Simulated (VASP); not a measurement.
Level of theory: PBE GGA, VASP's PBE PAW potentials (set 64) (plane waves; VASP 6.6.1).

VASP ran on this input.

### KPOINTS
```
Automatic mesh
0
Gamma
1 1 1
0 0 0
```

### INCAR
```
SYSTEM = Mg26Se27
PREC = Normal
ENCUT = 400
EDIFF = 1E-5
NELM = 100
ALGO = Fast
LREAL = Auto
LASPH = .TRUE.
ISMEAR = 0
SIGMA = 0.05
GGA = PE
LMAXMIX = 4
LWAVE = .FALSE.
LCHARG = .FALSE.
NELMIN = 4
ISYM = 0
NELECT = 215.0
ISPIN = 2
NUPDOWN = 1
LORBIT = 10
IBRION = 2
ISIF = 2
NSW = 60
EDIFFG = -0.03
```

POSCAR:
```
Mg26Se27
1
    0.0000000000     8.9883025905     8.9883025905
    8.9883025905     0.0000000000     8.9883025905
    8.9883025905     8.9883025905     0.0000000000
Mg Se
26 27
Direct
  0.0000000000   0.0000000000   0.0000000000
  0.0000000000   0.0000000000   0.3333330000
  0.0000000000   0.0000000000   0.6666670000
  0.0000000000   0.3333330000   0.0000000000
  0.0000000000   0.3333330000   0.3333330000
  0.0000000000   0.3333330000   0.6666670000
  0.0000000000   0.6666670000   0.0000000000
  0.0000000000   0.6666670000   0.3333330000
  0.0000000000   0.6666670000   0.6666670000
  0.3333330000   0.0000000000   0.0000000000
  0.3333330000   0.0000000000   0.3333330000
  0.3333330000   0.0000000000   0.6666670000
  0.3333330000   0.3333330000   0.0000000000
  0.3333330000   0.3333330000   0.3333330000
  0.3333330000   0.6666670000   0.0000000000
  0.3333330000   0.6666670000   0.3333330000
  0.3333330000   0.6666670000   0.6666670000
  0.6666670000   0.0000000000   0.0000000000
  0.6666670000   0.0000000000   0.3333330000
  0.6666670000   0.0000000000   0.6666670000
  0.6666670000   0.3333330000   0.0000000000
  0.6666670000   0.3333330000   0.3333330000
  0.6666670000   0.3333330000   0.6666670000
  0.6666670000   0.6666670000   0.0000000000
  0.6666670000   0.6666670000   0.3333330000
  0.6666670000   0.6666670000   0.6666670000
  0.0833330000   0.0833330000   0.0833330000
  0.0833330000   0.0833330000   0.4166670000
  0.0833330000   0.0833330000   0.7500000000
  0.0833330000   0.4166670000   0.0833330000
  0.0833330000   0.4166670000   0.4166670000
  0.0836750000   0.4186260000   0.7533180000
  0.0833330000   0.7500000000   0.0833330000
  0.0833330000   0.7500000000   0.4166670000
  0.0833330000   0.7500000000   0.7500000000
  0.4166670000   0.0833330000   0.0833330000
  0.4166670000   0.0833330000   0.4166670000
  0.4190960000   0.0845800000   0.7525190000
  0.4166670000   0.4166670000   0.0833330000
  0.4149930000   0.4206010000   0.4151000000
  0.4137180000   0.4161690000   0.7549630000
  0.4166670000   0.7500000000   0.0833330000
  0.4166670000   0.7500000000   0.4166670000
  0.4166670000   0.7500000000   0.7500000000
  0.7500000000   0.0833330000   0.0833330000
  0.7500000000   0.0833330000   0.4166670000
  0.7500000000   0.0833330000   0.7500000000
  0.7500000000   0.4166670000   0.0833330000
  0.7500000000   0.4166670000   0.4166670000
  0.7500000000   0.4166670000   0.7500000000
  0.7500000000   0.7500000000   0.0833330000
  0.7500000000   0.7500000000   0.4166670000
  0.7500000000   0.7500000000   0.7500000000
```

POTCAR, in this order: Mg Se (PBE.64 set). Program: vasp_gam. The INCAR's line for the spin-polarised start is left out here.

Output of the run:

OSZICAR:
```
       N       E                     dE             d eps       ncg     rms          rms(c)
DAV:   1     0.136552409606E+04    0.13655E+04   -0.76814E+04   544   0.109E+03
DAV:   2    -0.247651357588E+02   -0.13903E+04   -0.13285E+04   720   0.201E+02
DAV:   3    -0.198156165985E+03   -0.17339E+03   -0.17228E+03   616   0.751E+01
DAV:   4    -0.203122646427E+03   -0.49665E+01   -0.49458E+01   616   0.149E+01
DAV:   5    -0.203205971292E+03   -0.83325E-01   -0.83215E-01   632   0.200E+00    0.157E+01
RMM:   6    -0.193193815115E+03    0.10012E+02   -0.19199E+01   544   0.640E+00    0.927E+00
RMM:   7    -0.192326810190E+03    0.86700E+00   -0.17305E+01   544   0.610E+00    0.537E+00
RMM:   8    -0.192377066763E+03   -0.50257E-01   -0.85920E-01   544   0.201E+00    0.342E+00
RMM:   9    -0.192508459763E+03   -0.13139E+00   -0.53585E-01   548   0.121E+00    0.317E+00
RMM:  10    -0.192478047531E+03    0.30412E-01   -0.24381E-01   546   0.820E-01    0.205E+00
RMM:  11    -0.192446937520E+03    0.31110E-01   -0.50147E-02   545   0.359E-01    0.145E+00
RMM:  12    -0.192432425612E+03    0.14512E-01   -0.23568E-02   547   0.201E-01    0.936E-01
RMM:  13    -0.192429861368E+03    0.25642E-02   -0.30542E-02   560   0.238E-01    0.777E-01
RMM:  14    -0.192427838728E+03    0.20226E-02   -0.92551E-03   548   0.144E-01    0.488E-01
RMM:  15    -0.192430254692E+03   -0.24160E-02   -0.37586E-03   545   0.114E-01    0.489E-01
RMM:  16    -0.192429187919E+03    0.10668E-02   -0.18641E-03   547   0.637E-02    0.239E-01
RMM:  17    -0.192428949707E+03    0.23821E-03   -0.49246E-04   546   0.342E-02    0.109E-01
RMM:  18    -0.192428893739E+03    0.55968E-04   -0.17652E-04   542   0.217E-02    0.356E-02
RMM:  19    -0.192428917662E+03   -0.23923E-04   -0.21458E-04   515   0.203E-02    0.358E-02
RMM:  20    -0.192428917095E+03    0.56741E-06   -0.38904E-05   414   0.959E-03
   1 F= -.19242892E+03 E0= -.19240977E+03  d E =-.192429E+03  mag=     1.0000
       N       E                     dE             d eps       ncg     rms          rms(c)
DAV:   1    -0.192527592428E+03   -0.98675E-01   -0.22809E+00   608   0.268E+00    0.746E-01
RMM:   2    -0.192536177888E+03   -0.85855E-02   -0.12605E-01   544   0.642E-01    0.298E-01
RMM:   3    -0.192535974070E+03    0.20382E-03   -0.16814E-02   544   0.251E-01    0.205E-01
RMM:   4    -0.192535999974E+03   -0.25904E-04   -0.40470E-03   546   0.107E-01    0.231E-01
RMM:   5    -0.192535992822E+03    0.71518E-05   -0.16843E-03   552   0.566E-02    0.262E-01
RMM:   6    -0.192535333972E+03    0.65885E-03   -0.25747E-03   561   0.656E-02    0.782E-02
RMM:   7    -0.192535301513E+03    0.32459E-04   -0.51306E-04   529   0.319E-02    0.457E-02
RMM:   8    -0.192535282075E+03    0.19438E-04   -0.12927E-04   462   0.163E-02    0.278E-02
RMM:   9    -0.192535279258E+03    0.28168E-05   -0.13705E-04   480   0.150E-02    0.307E-02
RMM:  10    -0.192535278361E+03    0.89735E-06   -0.26410E-05   380   0.781E-03
   2 F= -.19253528E+03 E0= -.19251607E+03  d E =-.106361E+00  mag=     1.0000
       N       E                     dE             d eps       ncg     rms          rms(c)
DAV:   1    -0.192568989935E+03   -0.33711E-01   -0.29299E+00   544   0.307E+00    0.858E-01
RMM:   2    -0.192580258854E+03   -0.11269E-01   -0.16198E-01   544   0.740E-01    0.295E-01
RMM:   3    -0.192579964154E+03    0.29470E-03   -0.20885E-02   544   0.287E-01    0.234E-01
RMM:   4    -0.192579964007E+03    0.14726E-06   -0.49770E-03   546   0.122E-01    0.245E-01
RMM:   5    -0.192580002963E+03   -0.38955E-04   -0.20229E-03   552   0.646E-02    0.296E-01
RMM:   6    -0.192579174765E+03    0.82820E-03   -0.32807E-03   560   0.753E-02    0.748E-02
RMM:   7    -0.192579151451E+03    0.23313E-04   -0.62362E-04   540   0.361E-02    0.461E-02
RMM:   8    -0.192579127889E+03    0.23562E-04   -0.17675E-04   474   0.187E-02    0.357E-02
RMM:   9    -0.192579125224E+03    0.26649E-05   -0.13522E-04   472   0.155E-02    0.232E-02
RMM:  10    -0.192579127090E+03   -0.18655E-05   -0.29272E-05   383   0.829E-03
   3 F= -.19257913E+03 E0= -.19255987E+03  d E =-.150210E+00  mag=     1.0000
       N       E                     dE             d eps       ncg     rms          rms(c)
DAV:   1    -0.192583716851E+03   -0.45916E-02   -0.32616E-01   624   0.113E+00    0.278E-01
RMM:   2    -0.192585204780E+03   -0.14879E-02   -0.18579E-02   544   0.275E-01    0.901E-02
RMM:   3    -0.192585273900E+03   -0.69119E-04   -0.20942E-03   544   0.106E-01    0.707E-02
RMM:   4    -0.192585303646E+03   -0.29747E-04   -0.36897E-04   547   0.419E-02    0.799E-02
RMM:   5    -0.192585290121E+03    0.13525E-04   -0.88299E-05   496   0.186E-02    0.669E-02
RMM:   6    -0.192585260525E+03    0.29596E-04   -0.15774E-04   527   0.196E-02    0.156E-02
RMM:   7    -0.192585262647E+03   -0.21221E-05   -0.33577E-05   399   0.995E-03
   4 F= -.19258526E+03 E0= -.19256600E+03  d E =-.613556E-02  mag=     1.0000
       N       E                     dE             d eps       ncg     rms          rms(c)
DAV:   1    -0.192584488899E+03    0.77163E-03   -0.83826E-01   544   0.181E+00    0.449E-01
RMM:   2    -0.192588331948E+03   -0.38430E-02   -0.48358E-02   544   0.442E-01    0.145E-01
RMM:   3    -0.192588533956E+03   -0.20201E-03   -0.54982E-03   544   0.171E-01    0.112E-01
RMM:   4    -0.192588618784E+03   -0.84829E-04   -0.96574E-04   547   0.675E-02    0.130E-01
RMM:   5    -0.192588579936E+03    0.38849E-04   -0.22856E-04   556   0.297E-02    0.107E-01
RMM:   6    -0.192588506638E+03    0.73298E-04   -0.41311E-04   544   0.317E-02    0.277E-02
RMM:   7    -0.192588510752E+03   -0.41137E-05   -0.90397E-05   494   0.161E-02
   5 F= -.19258851E+03 E0= -.19256924E+03  d E =-.938366E-02  mag=     1.0000
       N       E                     dE             d eps       ncg     rms          rms(c)
DAV:   1    -0.192588539219E+03   -0.32581E-04   -0.65700E-03   640   0.158E-01    0.345E-02
RMM:   2    -0.192588564639E+03   -0.25420E-04   -0.32056E-04   544   0.366E-02    0.110E-02
RMM:   3    -0.192588563711E+03    0.92764E-06   -0.33172E-05   393   0.133E-02    0.121E-02
RMM:   4    -0.192588563522E+03    0.18967E-06   -0.58623E-06   325   0.518E-03
   6 F= -.19258856E+03 E0= -.19256929E+03  d E =-.943643E-02  mag=     1.0000
       N       E                     dE             d eps       ncg     rms          rms(c)
DAV:   1    -0.192589361670E+03   -0.79796E-03   -0.62222E-02   544   0.509E-01    0.126E-01
RMM:   2    -0.192589643523E+03   -0.28185E-03   -0.36627E-03   544   0.124E-01    0.370E-02
RMM:   3    -0.192589664214E+03   -0.20691E-04   -0.41560E-04   544   0.484E-02    0.311E-02
RMM:   4    -0.192589671231E+03   -0.70167E-05   -0.71994E-05   522   0.188E-02
   7 F= -.19258967E+03 E0= -.19257040E+03  d E =-.110771E-02  mag=     1.0000
       N       E                     dE             d eps       ncg     rms          rms(c)
DAV:   1    -0.192589702804E+03   -0.38590E-04   -0.60777E-02   576   0.504E-01    0.979E-02
RMM:   2    -0.192589973789E+03   -0.27098E-03   -0.35318E-03   544   0.123E-01    0.540E-02
RMM:   3    -0.192589982632E+03   -0.88428E-05   -0.39108E-04   544   0.469E-02    0.478E-02
RMM:   4    -0.192589983471E+03   -0.83960E-06   -0.69706E-05   520   0.183E-02
   8 F= -.19258998E+03 E0= -.19257071E+03  d E =-.141995E-02  mag=     1.0000
```

OUTCAR:
```
------------------------ aborting loop because EDIFF is reached ----------------------------------------
  FORCE on cell =-STRESS in cart. coord.  units (eV):
  Direction    XX          YY          ZZ          XY          YZ          ZX
  --------------------------------------------------------------------------------------
  Total       10.0586708     10.0818203     10.0145271     -0.0510414     -0.0480893     -0.0305192
  in kB       11.0965539     11.1220921     11.0478553     -0.0563080     -0.0530513     -0.0336683
  external PRESSURE =      11.0888338 kB  Pullay stress =       0.0000000 kB
  volume of cell :     1452.32
      direct lattice vectors                 reciprocal lattice vectors
     0.000000000  8.988302591  8.988302591    -0.055627856  0.055627856  0.055627856
     8.988302591  0.000000000  8.988302591     0.055627856 -0.055627856  0.055627856
     8.988302591  8.988302591  0.000000000     0.055627856  0.055627856 -0.055627856
 POSITION                                       TOTAL-FORCE (eV/Angst)
 -----------------------------------------------------------------------------------
      8.98756      8.98763      0.01321         0.001085      0.003502      0.008113
      2.99535     11.98061      8.98538        -0.000885     -0.002718     -0.001607
      5.99775      5.99596      0.00347         0.004186      0.007592     -0.006534
     11.96323      8.96820      3.01886         0.003043      0.001511      0.001184
      5.99998     11.98468     11.98329         0.007985     -0.001501      0.003963
      9.01962      6.02562      3.02820        -0.001443     -0.004225     -0.003204
     14.96996      8.98845      5.99253        -0.009695      0.003767      0.000667
      8.98686      3.00812      5.99150         0.002838      0.006484      0.001802
     11.96225      6.01758      5.97010        -0.001595      0.004182      0.004934
      8.96685     11.96045      3.02303         0.001586      0.002079      0.001044
     11.98649      5.99918     11.98609         0.000540      0.006393      0.003237
      6.02758      9.02082      3.03124        -0.008672     -0.004284     -0.004812
     11.96609     11.96547      6.00860        -0.002420     -0.005736      0.000810
      6.02068      6.01881      6.01587         0.003090      0.000257      0.000201
     14.97400     11.98932      8.99415         0.000339      0.002221     -0.002391
      8.96967      6.01210      8.96843         0.004395     -0.001766     -0.001898
     11.96257      9.01313      8.96346         0.003608     -0.002139     -0.000882
      8.98874     14.96964      5.99228         0.003452     -0.009898      0.001437
      3.00862      8.98711      5.99188         0.007737      0.003906      0.005060
      6.01791     11.96183      5.97027         0.002339      0.001657      0.004927
     11.98923     14.97413      8.99465         0.004096      0.003200     -0.004606
      6.02116      8.96291      8.96138        -0.002360      0.004984      0.003023
      9.01587     11.95872      8.96094        -0.003412      0.007998      0.000744
     14.97403     14.97461     11.97880        -0.000698     -0.004367      0.002735
      8.98814      8.98870     11.97154         0.000659     -0.001818     -0.006281
     11.98966     11.98964     11.97718         0.002718      0.002622      0.004954
      1.50070      1.50203      1.49817         0.000654     -0.002257     -0.004414
      4.49482      4.49428      1.49855        -0.001306      0.000669     -0.000788
      7.48967      7.49050      1.50636         0.000407     -0.002339     -0.007421
      4.50046      1.50421      4.48696         0.004220      0.004065     -0.002753
      7.49074      4.49919      4.48917        -0.000952     -0.006109     -0.002276
     10.51689      7.47698      4.47795        -0.014465     -0.007153     -0.006537
      7.49109      1.49743      7.49055        -0.002378      0.001950      0.003463
     10.49147      4.49335      7.49256        -0.001454     -0.002902      0.002382
     13.48429      7.48724      7.49566         0.010632     -0.000311      0.000889
      1.50475      4.49906      4.48772         0.003872      0.005065     -0.002934
      4.50042      7.49006      4.49202        -0.002094     -0.000546     -0.002317
      7.47873     10.51337      4.48467        -0.003128     -0.018433     -0.004700
      4.49655      4.49664      7.48310        -0.004369     -0.004219      0.004657
      7.47368      7.46146      7.51913        -0.000514      0.008536     -0.004980
     10.51936     10.51499      7.51035        -0.009420     -0.005800      0.013533
      7.49586      4.49193     10.48747        -0.007305      0.001266      0.001770
     10.49097      7.48995     10.48415         0.003316     -0.003895      0.008229
     13.48597     10.47873     10.48952        -0.002959      0.017315     -0.002472
      1.49672      7.49191      7.49044        -0.000056     -0.000331      0.007706
      4.49856     10.48761      7.49405        -0.012577      0.000478     -0.001706
      7.48885     13.48293      7.49621         0.000824      0.009087     -0.001115
      4.49640      7.49672     10.48398        -0.005252     -0.010825      0.001408
      7.49070     10.48901     10.48075        -0.000281      0.001274      0.008697
     10.47879     13.48473     10.48799         0.017106     -0.004769     -0.002382
      7.49114      7.49118     13.48379        -0.002033     -0.003400     -0.006113
     10.48498     10.48486     13.48379         0.003442      0.000869     -0.003516
     13.48124     13.48185     13.49063         0.003554     -0.001188     -0.012931
 -----------------------------------------------------------------------------------
    total drift:                               -0.000940      0.009336     -0.038423
  FREE ENERGIE OF THE ION-ELECTRON SYSTEM (eV)
  ---------------------------------------------------
  free  energy   TOTEN  =      -192.5899834711 eV

  energy  without entropy=     -192.5514327349  energy(sigma->0) =     -192.57070810

 total charge

# of ion       s       p       d       tot
------------------------------------------
    1        0.162   0.134   0.031   0.327
    2        0.162   0.135   0.032   0.329
    3        0.162   0.135   0.032   0.329
    4        0.164   0.136   0.032   0.331
    5        0.162   0.135   0.032   0.329
    6        0.164   0.136   0.032   0.331
    7        0.162   0.134   0.031   0.327
    8        0.162   0.134   0.031   0.327
    9        0.164   0.136   0.032   0.332
   10        0.164   0.136   0.032   0.331
   11        0.162   0.135   0.032   0.329
   12        0.164   0.136   0.032   0.331
   13        0.164   0.136   0.032   0.331
   14        0.164   0.136   0.032   0.331
   15        0.161   0.134   0.031   0.326
   16        0.164   0.136   0.032   0.332
   17        0.164   0.136   0.032   0.331
   18        0.162   0.134   0.031   0.327
   19        0.162   0.134   0.031   0.327
   20        0.164   0.136   0.032   0.332
   21        0.161   0.134   0.031   0.326
   22        0.164   0.136   0.032   0.332
   23        0.164   0.136   0.032   0.331
   24        0.161   0.134   0.031   0.326
   25        0.162   0.134   0.031   0.327
   26        0.161   0.134   0.031   0.326
   27        1.421   2.523   0.007   3.951
   28        1.421   2.524   0.007   3.952
   29        1.421   2.523   0.007   3.951
   30        1.421   2.523   0.007   3.951
   31        1.421   2.523   0.007   3.951
...
```
(Selected blocks of OUTCAR.)

**CONTCAR**
```
Mg26Se27
   1.00000000000000
     0.0000000000000000    8.9883025905000000    8.9883025905000000
     8.9883025905000000    0.0000000000000000    8.9883025905000000
     8.9883025905000000    8.9883025905000000    0.0000000000000000
  Mg              Se
    26    27
Direct
     0.0007386516639525    0.0007307618021080    0.9991870372349971
     0.9996681146710926    0.0000072446635549    0.3332429169268412
     0.0000938040601675    0.0002926586157764    0.6669913761181115
     0.0013251353073819    0.3345398955428894    0.9964381229743368
     0.9995205150748834    0.3336890668514091    0.3338431757319229
     0.0019025453596468    0.3350016319226857    0.6684823061894958
     0.0006132219597243    0.6660904126097622    0.9994031945027291
     0.0007097149281445    0.6658785630925633    0.3339605288676457
     0.0014144166346464    0.6627929710182411    0.6680752141552750
     0.3346923482927382    0.0016365434398322    0.9959765678110457
     0.3336990633642016    0.9998217092305519    0.3337438362492973
     0.3351287086214874    0.0021139517298678    0.6684892858400410
     0.3342105547083523    0.3342799638804397    0.9970159205919169
     0.3345459668314827    0.3347544274664361    0.3350810005380618
     0.3342939626959689    0.6663570430335665    0.9995861737648087
     0.3343708238619161    0.6634181529515630    0.3345093099624850
     0.3345463165074343    0.6626893449801583    0.6682153442598511
     0.6660420625209049    0.0006331656409526    0.9994159722281745
     0.6658855041517198    0.0007448270475441    0.3339815936388734
     0.6627607342671209    0.0014654181161689    0.6680610513301839
     0.6663969046541820    0.3343094378012514    0.9995610912423890
     0.6621453977277345    0.3348589120709093    0.3350294284543048
     0.6621825545298097    0.3347729789148659    0.6682937231850996
     0.6663868540228507    0.6663225980846936    0.9996236396255419
     0.6659818783052043    0.6659205056412514    0.3340617981252542
     0.6662634344149234    0.6662663510162683    0.6676523208240323
     0.0834135794141114    0.0832664234814073    0.0836954985332720
     0.0833310684876381    0.0833915563692837    0.4166833507911688
     0.0838417055851814    0.0837491292421686    0.7495195131387667
     0.0829256882171015    0.4162747667181192    0.0844265888486506
     0.0833098707586613    0.4161363749112602    0.4172506800040972
     0.0799950893239771    0.4182018896065862    0.7518619305545932
     0.0832689752618556    0.7500976122597067    0.0833290795637354
     0.0831325287449537    0.7504577528513958    0.4167780641116769
     0.0833646020778355    0.7505703881095012    0.7496337791453989
     0.4162094227799445    0.0830754338210345    0.0843362875615427
     0.4161890060916861    0.0835743664083029    0.4171230210615319
     0.4182831379447873    0.0806615957952663    0.7513898271763487
     0.4162741171462605    0.4162637028562973    0.0840031883443801
     0.4175934630282099    0.4189531941259692    0.4125365343669292
     0.4175420390603531    0.4180277189188500    0.7523111508827391
     0.4162935097911598    0.7504975328096355    0.0834592258090426
     0.4162706491476259    0.7501508579858022    0.4170291763442482
     0.4162230705782725    0.7507955778846388    0.7495952372861292
     0.7501768286174088    0.0831775791443977    0.0833414157773527
     0.7500359760324006    0.0837199586966644    0.4167708139088720
     0.7504360199742944    0.0835606055793521    0.7496169617539682
     0.7501031316381731    0.4163000773541846    0.0839495838644575
     0.7498109406083038    0.4162325964583658    0.4171510175540034
     0.7506382513409258    0.4162109312112062    0.7496148044566002
     0.7500766624482067    0.7500715881949435    0.0833603340676064
     0.7500678977793290    0.7500806635208411    0.4164327634376889
     0.7504885789836820    0.7504205885195112    0.7494442412824948
```

The cell is charged, with a uniform compensating background. The supercell is sampled at Γ alone, which is coarse: total energies, pressure and levels can be off, energies of defects by several tenths of an eV. The run has a spin-polarised start.

The cell is a supercell with a defect, built from a database entry that may be metastable or hypothetical: vac_Mg, charge -1.
